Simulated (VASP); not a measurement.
Relaxed, unreconstructed slabs of SrTe (rock salt). Computed with PBEsol GGA, VASP's PBE PAW potentials (set 64) (plane waves; VASP).

Slab and bulk use different k-meshes, so the surface energy is good to a few per cent at best.

Task: Order the faces (100) [8 atoms], (110) [8 atoms] by surface energy, lowest first.

Result: (100) [8 atoms] (0.34 J/m²), (110) [8 atoms] (0.63 J/m²)

Runs of the series that failed, ran out of time, didn't relax or are held back are left out, and each face is given by its thickest slab.

The cell is a thin slab with vacuum, built from SrTe (rock salt).
